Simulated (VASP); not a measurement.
A convergence study with VASP on InAs (zinc blende): one setting is varied, all else stays as given below, so the limit is that of these other settings. The cell's lengths are 1 % over those of the tabulated start and one atom is moved, so it is off equilibrium.

```
InAs
1.0
    0.00000     3.06030     3.06030
    3.06030     0.00000     3.06030
    3.06030     3.06030     0.00000
In As
1 1
Direct
  0.00000   0.00000   0.00000
  0.24010   0.25990   0.25990
```

The numbers are results of PBE GGA, VASP's PBE PAW potentials (set 64) (plane waves; VASP), not measurements. The tightest run used: 1000 eV cut-off, 8×8×8 Γ-centred mesh, Gaussian smearing of 0.050 eV, potentials In_d As.

The reference is ENCUT = 1000, which took about 3 core-minutes. Costs are core time on shared hosts, one run each; read them as rough ratios.

**Question.** Of the settings ENCUT = 150; ENCUT = 200; ENCUT = 250; ENCUT = 300; ENCUT = 350; ENCUT = 400; ENCUT = 450; ENCUT = 500; ENCUT = 550; ENCUT = 600; ENCUT = 650; ENCUT = 700; ENCUT = 750; ENCUT = 800; ENCUT = 850; ENCUT = 1000, which is the lowest that keeps the difference from the reference in the stress, largest component (GPa) within 0.1 from there on, and what does it cost?

**Answer.** ENCUT = 400; its cost over the reference is about 1/7.
| setting | difference in the stress, largest component (GPa) | cost over the reference |
|---|---|---|
| ENCUT = 150 | 125.60 | about 1/20 |
| ENCUT = 200 | 10.08 | about 1/10 |
| ENCUT = 250 | 0.16 | about 1/10 |
| ENCUT = 300 | 0.26 | about 1/10 |
| ENCUT = 350 | 0.25 | about 1/7 |
| ENCUT = 400 | 0.05 | about 1/7 |
| ENCUT = 450 | 0.00 | about 1/5 |
| ENCUT = 500 | 0.02 | about 1/6 |
| ENCUT = 550 | 0.02 | about 1/4 |
| ENCUT = 600 | 0.01 | about 1/4 |
| ENCUT = 650 | 0.00 | about 1/4 |
| ENCUT = 700 | 0.00 | about 1/2 |
| ENCUT = 750 | 0.00 | about 1/2 |
| ENCUT = 800 | 0.00 | about 1/2 |
| ENCUT = 850 | 0.00 | within a factor of 2 |
| ENCUT = 1000 | 0.00 | reference |

Left out are rungs that failed or repeat a setting and relaxations that didn't move; long series are thinned to 24 rows.

The compound is InAs in the zinc blende structure. The cell was not relaxed at this level, it is distorted from the ideal structure.
